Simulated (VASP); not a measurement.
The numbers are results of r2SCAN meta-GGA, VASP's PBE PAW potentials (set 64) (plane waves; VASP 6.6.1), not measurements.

VASP ran on this input.

POSCAR:
```
AuZn(110) slab
1
    3.1500000000     0.0000000000     0.0000000000
    0.0000000000     4.4547730000     0.0000000000
    0.0000000000     0.0000000000    26.1369320000
Zn Au
5 5
Direct
  0.5000000000   0.0000000000   0.3282124831
  0.5000000000   0.5000000000   0.4141196314
  0.5000000000   0.0000000000   0.5000000000
  0.5000000000   0.5000000000   0.5858803686
  0.5000000000   0.0000000000   0.6717875169
  1.0000000000   0.5000000000   0.3301225097
  1.0000000000   0.0000000000   0.4161709319
  1.0000000000   0.5000000000   0.5000000000
  1.0000000000   0.0000000000   0.5838290681
  0.0000000000   0.5000000000   0.6698774903
```

KPOINTS:
```
kpoints
0
gamma
9 6 1
```

### INCAR
```
LMAXMIX  =  6   # l cut-off of mixed one-centre charges
LVHAR  =  .TRUE.
LDIPOL  =  .TRUE.
ENCUT  =  400
SYSTEM  =  AuZn(110) slab
LWAVE  =  .FALSE.
LREAL  =  .FALSE.
NELM  =  100   # most electronic steps
ISMEAR  =  1
PREC  =  Normal
ALGO  =  Normal   # blocked Davidson
DIPOL  =  0.5 0.5 0.5
LMIXTAU  =  .TRUE.
LASPH  =  .TRUE.   # aspherical one-centre terms
LCHARG  =  .FALSE.
EDIFF  =  1E-6
IDIPOL  =  3
LORBIT  =  11
METAGGA  =  R2SCAN
NELMIN  =  4
SIGMA  =  0.1   # width (eV)
```

POTCAR, in this order: Zn Au (PBE.64 set). Program: vasp_std. Read from the step before: WAVECAR.

What VASP printed:

OUTCAR:
```
 ion  position               nearest neighbor table
   1  0.500  0.000  0.328-   6 2.73   6 2.73   6 2.73   6 2.73   7 2.79   7 2.79
   2  0.500  0.500  0.414-   6 2.70   6 2.70   7 2.73   7 2.73   7 2.73   7 2.73   8 2.74   8 2.74
  LATTYP: Found a simple orthorhombic cell.
 ALAT       =     3.1500000000
 B/A-ratio  =     1.4142136508
 C/A-ratio  =     8.2974387302
 Subroutine PRICEL returns:
 Original cell was already a primitive cell.
 Subroutine GETGRP returns: Found  8 space group operations
The static configuration has the point symmetry D_2h.
The dynamic configuration has the point symmetry D_2h.
 Subroutine INISYM returns: Found  8 space group operations
 Subroutine IBZKPT returns following result:
 Found     20 irreducible k-points:

 Following reciprocal coordinates:
            Coordinates               Weight
  0.000000  0.000000  0.000000      1.000000
  0.111111  0.000000  0.000000      2.000000
  0.222222  0.000000  0.000000      2.000000
  0.333333  0.000000  0.000000      2.000000
  0.444444  0.000000  0.000000      2.000000
  0.000000  0.166667  0.000000      2.000000
  0.111111  0.166667  0.000000      4.000000
  0.222222  0.166667  0.000000      4.000000
  0.333333  0.166667  0.000000      4.000000
  0.444444  0.166667  0.000000      4.000000
  0.000000  0.333333  0.000000      2.000000
  0.111111  0.333333  0.000000      4.000000
  0.222222  0.333333  0.000000      4.000000
  0.333333  0.333333  0.000000      4.000000
  0.444444  0.333333  0.000000      4.000000
  0.000000  0.500000  0.000000      1.000000
  0.111111  0.500000  0.000000      2.000000
  0.222222  0.500000  0.000000      2.000000
  0.333333  0.500000  0.000000      2.000000
  0.444444  0.500000  0.000000      2.000000
   k-points           NKPTS =     20   k-points in BZ     NKDIM =     20   number of bands    NBANDS=     69
   number of dos      NEDOS =    301   number of ions     NIONS =     10
...
```

### OSZICAR
```
       N       E                     dE             d eps       ncg     rms          rms(c)
DAV:   1    -0.298181606610E+03   -0.29818E+03   -0.31549E-05  2900   0.545E-02    0.647E-03
DAV:   2    -0.298181582027E+03    0.24583E-04   -0.45070E-06  2388   0.488E-02    0.154E-03
DAV:   3    -0.298181589864E+03   -0.78372E-05   -0.17122E-06  1728   0.148E-02    0.182E-03
DAV:   4    -0.298181588886E+03    0.97845E-06   -0.62565E-07  1718   0.706E-03
   1 F= -.29818159E+03 E0= -.29818314E+03  d E =0.466107E-02
```

### OUTCAR
```
------------------------ aborting loop because EDIFF is reached ----------------------------------------
  FORCE on cell =-STRESS in cart. coord.  units (eV):
  Direction    XX          YY          ZZ          XY          YZ          ZX
  --------------------------------------------------------------------------------------
  Total       -4.3451113     -5.9810524     -1.0665886      0.0000000      0.0000000      0.0000000
  in kB      -18.9810725    -26.1274754     -4.6592582      0.0000000      0.0000000      0.0000000
  external PRESSURE =     -16.5892687 kB  Pullay stress =       0.0000000 kB
  volume of cell :      366.77
      direct lattice vectors                 reciprocal lattice vectors
     3.150000000  0.000000000  0.000000000     0.317460317  0.000000000  0.000000000
     0.000000000  4.454773000  0.000000000     0.000000000  0.224478329  0.000000000
     0.000000000  0.000000000 26.136932000     0.000000000  0.000000000  0.038260038
 POSITION                                       TOTAL-FORCE (eV/Angst)
 -----------------------------------------------------------------------------------
      1.57500      0.00000      8.57847         0.000000     -0.000000      0.025660
      1.57500      2.22739     10.82382         0.000000      0.000000      0.007886
      1.57500      0.00000     13.06847         0.000000      0.000000     -0.000000
      1.57500      2.22739     15.31312         0.000000      0.000000     -0.007886
      1.57500      0.00000     17.55846         0.000000      0.000000     -0.025660
      0.00000      2.22739      8.62839        -0.000000      0.000000      0.017689
      0.00000      0.00000     10.87743         0.000000      0.000000      0.045145
      0.00000      2.22739     13.06847         0.000000      0.000000     -0.000000
      0.00000      0.00000     15.25950         0.000000      0.000000     -0.045145
      0.00000      2.22739     17.50854         0.000000      0.000000     -0.017689
 -----------------------------------------------------------------------------------
    total drift:                                0.000000      0.000000      0.000000
  FREE ENERGIE OF THE ION-ELECTRON SYSTEM (eV)
  ---------------------------------------------------
  free  energy   TOTEN  =      -298.1815888857 eV

  energy  without entropy=     -298.1862499568  energy(sigma->0) =     -298.18314258

 total charge

# of ion       s       p       d       tot
------------------------------------------
    1        0.546   0.352   9.765  10.663
    2        0.514   0.431   9.789  10.735
    3        0.512   0.449   9.789  10.750
    4        0.514   0.431   9.789  10.735
    5        0.546   0.352   9.765  10.663
    6        0.635   0.312   8.712   9.660
    7        0.644   0.385   8.718   9.747
    8        0.633   0.394   8.721   9.748
    9        0.644   0.385   8.718   9.747
   10        0.635   0.312   8.712   9.660
--------------------------------------------------
tot          5.824   3.805  92.479 102.109
```
(Selected blocks of OUTCAR.)

This is a static run: the electronic loop converged and the ions were not moved. Forces of up to 0.045 eV/Å remain, so the slab is not fully relaxed at this level.

The cell is a thin slab with vacuum, built from AuZn (CsCl type): (110) face.
